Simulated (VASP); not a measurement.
# Rb4ZnO3 (Pm-3m) in VASP: single point with PBE

Aim: the single point of Rb4ZnO3 with PBE.

Program: VASP 6.6.1. These are calculated values, not measurements. Logs are shortened: lines on timing, memory, paths and dates and some standing lists are left out, and cuts for length are marked.

**1. The crystal as given**

It takes space group Pm-3m (No. 221, cubic). The conventional cell has a = 6.096 Å, b = 6.096 Å, c = 6.096 Å, α = 90.00°, β = 90.00°, γ = 90.00°. Rb (site symmetry m-3m) has 6 O at 3.05 Å as nearest neighbours. Rb (site symmetry 4/mmm) has 2 Zn at 3.05 Å and 4 O at 3.05 Å as nearest neighbours. Around Zn (site symmetry m-3m) lie 6 Rb at 3.05 Å. O (site symmetry 4/mmm) is surrounded by 6 Rb at 3.05 Å.

The cell was built by a generator and needn't be a form met in nature.

**2. Single point, PBE**

The input, INCAR:

```
PREC = Accurate
ENCUT = 520
EDIFF = 1E-7
ISMEAR = 0
SIGMA = 0.1
LREAL = False
LASPH = True
NELM = 100
ALGO = Fast
ISIF = 2
LWAVE = False
LCHARG = False
GGA = PE
NBANDS = 43
```

The input, KPOINTS:

```
regular mesh
0
Gamma
  6 6 6
```

The input, POSCAR:

```
Rb4ZnO3
1.0
    6.0956999632      0.0000000000      0.0000000000
    0.0000000000      6.0956999632      0.0000000000
    0.0000000000      0.0000000000      6.0956999632
Rb Zn O
4 1 3
Direct
    0.5000000000      0.5000000000      0.5000000000
    0.5000000000      0.0000000000      0.0000000000
    0.0000000000      0.0000000000      0.5000000000
    0.0000000000      0.5000000000      0.0000000000
    0.0000000000      0.0000000000      0.0000000000
    0.0000000000      0.5000000000      0.5000000000
    0.5000000000      0.0000000000      0.5000000000
    0.5000000000      0.5000000000      0.0000000000
```

Potentials or basis: VASP PAW PBE potentials, release 64 (Rb_sv, Zn, O).

Run with:

```bash
$ cat potpaw_PBE.64/Rb_sv/POTCAR potpaw_PBE.64/Zn/POTCAR potpaw_PBE.64/O/POTCAR > POTCAR
$ mpirun -np 1 vasp_std > vasp.out
```

OUTCAR:

```text
PREC = Accurate
   ENCUT = 520
   EDIFF = 1E-7
   ISMEAR = 0
   LREAL = False
   LASPH = True
   NELM = 100
   ISIF = 2
   GGA = PE

 ion  position               nearest neighbor table
   1  0.500  0.500  0.500-   6 3.05   7 3.05   8 3.05   8 3.05   7 3.05   6 3.05   2 4.31   4 4.31
                             2 4.31   2 4.31   3 4.31   3 4.31   2 4.31   3 4.31   4 4.31   4 4.31
   2  0.500  0.000  0.000-   5 3.05   7 3.05   8 3.05   7 3.05   8 3.05   5 3.05   1 4.31   3 4.31
                             1 4.31   1 4.31   4 4.31   3 4.31   1 4.31   3 4.31   4 4.31   4 4.31
   3  0.000  0.000  0.500-   5 3.05   6 3.05   7 3.05   5 3.05   6 3.05   7 3.05   2 4.31   4 4.31
                             1 4.31   1 4.31   4 4.31   2 4.31   4 4.31   1 4.31   2 4.31   4 4.31
   4  0.000  0.500  0.000-   5 3.05   6 3.05   8 3.05   6 3.05   5 3.05   8 3.05   1 4.31   3 4.31
                             1 4.31   2 4.31   3 4.31   2 4.31   3 4.31   1 4.31   2 4.31   3 4.31
   5  0.000  0.000  0.000-   2 3.05   3 3.05   4 3.05   3 3.05   4 3.05   2 3.05
   6  0.000  0.500  0.500-   1 3.05   3 3.05   4 3.05   4 3.05   3 3.05   1 3.05
   7  0.500  0.000  0.500-   1 3.05   2 3.05   3 3.05   2 3.05   1 3.05   3 3.05
   8  0.500  0.500  0.000-   1 3.05   2 3.05   4 3.05   1 3.05   2 3.05   4 3.05

  LATTYP: Found a simple cubic cell.
 ALAT       =     6.0956999632

  Lattice vectors:

 A1 = (   6.0956999632,   0.0000000000,   0.0000000000)
 A2 = (   0.0000000000,   6.0956999632,   0.0000000000)
 A3 = (   0.0000000000,   0.0000000000,   6.0956999632)

Analysis of symmetry for initial positions (statically):
=====================================================================
 Subroutine PRICEL returns:
 Original cell was already a primitive cell.

 Routine SETGRP: Setting up the symmetry group for a
 simple cubic supercell.

 Subroutine GETGRP returns: Found 48 space group operations
 (whereof 48 operations were pure point group operations)
 out of a pool of 48 trial point group operations.

The static configuration has the point symmetry O_h .

Analysis of symmetry for dynamics (positions and initial velocities):
=====================================================================
 Subroutine PRICEL returns:
 Original cell was already a primitive cell.

 Routine SETGRP: Setting up the symmetry group for a
 simple cubic supercell.

 Subroutine GETGRP returns: Found 48 space group operations
 (whereof 48 operations were pure point group operations)
 out of a pool of 48 trial point group operations.

The dynamic configuration has the point symmetry O_h .

 Subroutine INISYM returns: Found 48 space group operations
 (whereof 48 operations are pure point group operations),
 and found     1 'primitive' translations

----------------------------------------------------------------------------------------

                                     Primitive cell

  volume of cell :     226.5013

  direct lattice vectors                    reciprocal lattice vectors
     6.095699963  0.000000000  0.000000000     0.164050069  0.000000000  0.000000000
     0.000000000  6.095699963  0.000000000     0.000000000  0.164050069  0.000000000
     0.000000000  0.000000000  6.095699963     0.000000000  0.000000000  0.164050069

  length of vectors
     6.095699963  6.095699963  6.095699963     0.164050069  0.164050069  0.164050069

  position of ions in fractional coordinates (direct lattice)
     0.500000000  0.500000000  0.500000000
     0.500000000  0.000000000  0.000000000
     0.000000000  0.000000000  0.500000000
     0.000000000  0.500000000  0.000000000
     0.000000000  0.000000000  0.000000000
     0.000000000  0.500000000  0.500000000
     0.500000000  0.000000000  0.500000000
     0.500000000  0.500000000  0.000000000

  ion indices of the primitive-cell ions
   primitive index   ion index
                 1           1
                 2           2
                 3           3
                 4           4
                 5           5
                 6           6
                 7           7
                 8           8

----------------------------------------------------------------------------------------

 KPOINTS: regular mesh

Automatic generation of k-mesh.
 Grid dimensions read from file:
 generate k-points for:    6    6    6

 Generating k-lattice:

  Cartesian coordinates                     Fractional coordinates (reciprocal lattice)
     0.027341678  0.000000000  0.000000000     0.166666667  0.000000000  0.000000000
     0.000000000  0.027341678  0.000000000     0.000000000  0.166666667  0.000000000
     0.000000000  0.000000000  0.027341678     0.000000000  0.000000000  0.166666667

  Length of vectors
     0.027341678  0.027341678  0.027341678

  Shift w.r.t. Gamma in fractional coordinates (k-lattice)
     0.000000000  0.000000000  0.000000000

 Subroutine IBZKPT returns following result:
 ===========================================

 Found     20 irreducible k-points:

 Following reciprocal coordinates:
            Coordinates               Weight
  0.000000  0.000000  0.000000      1.000000
  0.166667  0.000000  0.000000      6.000000
  0.333333  0.000000  0.000000      6.000000
  0.500000  0.000000  0.000000      3.000000
  0.166667  0.166667  0.000000     12.000000
  0.333333  0.166667  0.000000     24.000000
[... 12 lines left out ...]
  0.500000  0.500000  0.333333      6.000000
  0.500000  0.500000  0.500000      1.000000
   k-points           NKPTS =     20   k-points in BZ     NKDIM =     20   number of bands    NBANDS=     43
   number of dos      NEDOS =    301   number of ions     NIONS =      8
   total plane-waves  NPLWV = 110592
   dimension x,y,z NGX =    48 NGY =   48 NGZ =   48
   dimension x,y,z NGXF=    96 NGYF=   96 NGZF=   96
   ions per type =               4   1   3
   NGX,Y,Z   is equivalent  to a cutoff of  13.09, 13.09, 13.09 a.u.
   NGXF,Y,Z  is equivalent  to a cutoff of  26.18, 26.18, 26.18 a.u.
 SYSTEM =  unknown system
   PREC   = accura    normal or accurate (medium, high low for compatibility)
   ISTART =      0    job   : 0-new  1-cont  2-samecut
   ICHARG =      2    charge: 1-file 2-atom 10-const
   ISPIN  =      1    spin polarized calculation?
   LNONCOLLINEAR =      F non collinear calculations
   LSORBIT =      F    spin-orbit coupling
   LASPH  =      T    aspherical Exc in radial PAW
   ENCUT  =  520.0 eV  38.22 Ry    6.18 a.u.  11.33 11.33 11.33*2*pi/ulx,y,z
   NELM   =    100;   NELMIN=  2; NELMDL= -5     # of ELM steps
   EDIFF  = 0.1E-06   stopping-criterion for ELM
   LREAL  =      F    real-space projection
   EDIFFG = 0.1E-05   stopping-criterion for IOM
   NSW    =      0    number of steps for IOM
   IBRION =     -1    ionic relax: 0-MD 1-quasi-New 2-CG
   NFREE  =      0    steps in history (QN), initial steepest desc. (CG)
   ISIF   =      2    stress and relaxation
   ISYM   =      2    0-nonsym 1-usesym 2-fastsym
   POTIM  = 0.5000    time-step for ionic-motion
   TEBEG  =    0.0;   TEEND  =   0.0 temperature during run
   PSTRESS=    0.0 pullay stress
   NELECT =      66.0000    total number of electrons
   NUPDOWN=      -1.0000    fix difference up-down
   EMIN   =  10.00;   EMAX   =-10.00  energy-range for DOS
   EFERMI =   0.00;   METHOD = LEGACY
   ISMEAR =     0;   SIGMA  =   0.10  broadening in eV -4-tet -1-fermi 0-gaus
   EFERMI_NEDOS =   21; number of points for ismear=-14 and -15
   IALGO  =     68    algorithm
   IMIX   =      4    mixing-type and parameters
     AMIX     =   0.40;   BMIX     =  1.00
     AMIX_MAG =   1.60;   BMIX_MAG =  1.00
  volume/ion in A,a.u.               =      28.31       191.06
  Fermi-wavevector in a.u.,A,eV,Ry     =   1.085340  2.050996 16.027165  1.177963
  Thomas-Fermi vector in A             =   2.221452
   LORBIT       =      0    0 simple, 1 ext, 2 COOP (PROOUT), +10 PAW based schemes
   GGA     = PE    functional components
   LHFCALC =     F    Hartree Fock is set to
   AEXX    =    0.0000 exact exchange contribution
   IVDW    =     0    specifies the selected vdW correction
   LEPSILON=     F    determine dielectric tensor
   LRPA    =     F    only Hartree local field effects (RPA)
 non-spin polarized calculation
 RMM-DIIS sequential band-by-band and
 Gauss-broadening in eV      SIGMA  =   0.10
  energy-cutoff  :      520.00
  volume of cell :      226.50
 maximum number of plane-waves:      6140
 NGX is ok and might be reduce to    48
   NGX = 23   NGY = 23   NGZ = 23

 number of electron      66.0000024 magnetization

 Free energy of the ion-electron system (eV)
  ---------------------------------------------------
  ext. energy  EPLUGINS =         0.00000000
  ---------------------------------------------------
  free energy    TOTEN  =       -22.15550393 eV

  energy without entropy =      -22.02322365  energy(sigma->0) =      -22.08936379

 E-fermi :  -0.5838     XC(G=0):  -7.7960

 val. band max:       -0.5864752813   @ k =   0.5000   0.3333   0.0000
 cond. band min:      -0.5788086045   @ k =   0.1667   0.1667   0.1667
 fundamental gap:      0.0076666768
 Fermi energy:        -0.5837926402

 k-point     1 :       0.0000    0.0000    0.0000
  band No.  band energies     occupation
      1     -26.7299      2.00000
      2     -26.6895      2.00000
      3     -26.6895      2.00000
      4     -25.3315      2.00000
      5     -15.1819      2.00000
      6     -15.1697      2.00000
[... 35 lines left out ...]
     42       6.0641      0.00000
     43       6.0721      0.00000

 k-point     2 :       0.1667    0.0000    0.0000
  band No.  band energies     occupation
      1     -26.7273      2.00000
      2     -26.6917      2.00000
      3     -26.6894      2.00000
      4     -25.3314      2.00000
      5     -15.1885      2.00000
      6     -15.1774      2.00000
[... 820 lines left out ...]
 k-point    20 :       0.5000    0.5000    0.5000
  band No.  band energies     occupation
      1     -26.7012      2.00000
      2     -26.7012      2.00000
      3     -26.7012      2.00000
      4     -25.3302      2.00000
      5     -15.2587      2.00000
      6     -15.2587      2.00000
[... 35 lines left out ...]
     42       6.5182      0.00000
     43       6.5182      0.00000

------------------------ aborting loop because EDIFF is reached ----------------------------------------

  FORCE on cell =-STRESS in cart. coord.  units (eV):
  Direction    XX          YY          ZZ          XY          YZ          ZX
  --------------------------------------------------------------------------------------
  -------------------------------------------------------------------------------------
  Total        0.0696368      0.0696368      0.0696368      0.0000000      0.0000000      0.0000000
  in kB        0.4925819      0.4925819      0.4925819      0.0000000      0.0000000      0.0000000
  external PRESSURE =       0.4925819 kB  Pullay stress =       0.0000000 kB

 VOLUME and BASIS-vectors are now :
 -----------------------------------------------------------------------------
  energy-cutoff  :      520.00
  volume of cell :      226.50
      direct lattice vectors                 reciprocal lattice vectors
     6.095699963  0.000000000  0.000000000     0.164050069  0.000000000  0.000000000
     0.000000000  6.095699963  0.000000000     0.000000000  0.164050069  0.000000000
     0.000000000  0.000000000  6.095699963     0.000000000  0.000000000  0.164050069

 POSITION                                       TOTAL-FORCE (eV/Angst)
 -----------------------------------------------------------------------------------
      3.04785      3.04785      3.04785         0.000000      0.000000      0.000000
      3.04785      0.00000      0.00000         0.000000      0.000000      0.000000
      0.00000      0.00000      3.04785         0.000000      0.000000      0.000000
      0.00000      3.04785      0.00000         0.000000      0.000000      0.000000
      0.00000      0.00000      0.00000         0.000000      0.000000      0.000000
      0.00000      3.04785      3.04785         0.000000      0.000000      0.000000
      3.04785      0.00000      3.04785         0.000000      0.000000      0.000000
      3.04785      3.04785      0.00000         0.000000      0.000000      0.000000
 -----------------------------------------------------------------------------------
    total drift:                                0.000000      0.000000      0.000000

  FREE ENERGIE OF THE ION-ELECTRON SYSTEM (eV)
  ---------------------------------------------------
  free  energy   TOTEN  =       -22.1555039295 eV

  energy  without entropy=      -22.0232236454  energy(sigma->0) =      -22.08936379
```

It took 5 min on 1 thread of Intel Xeon Platinum 8559C (Emerald Rapids), shared host; peak memory 0.42 GiB.

Results:

* Free energy: -22.1555 eV
* Pressure: 0.0 GPa
* Band gap on the k mesh: none (metal or under the smearing width)
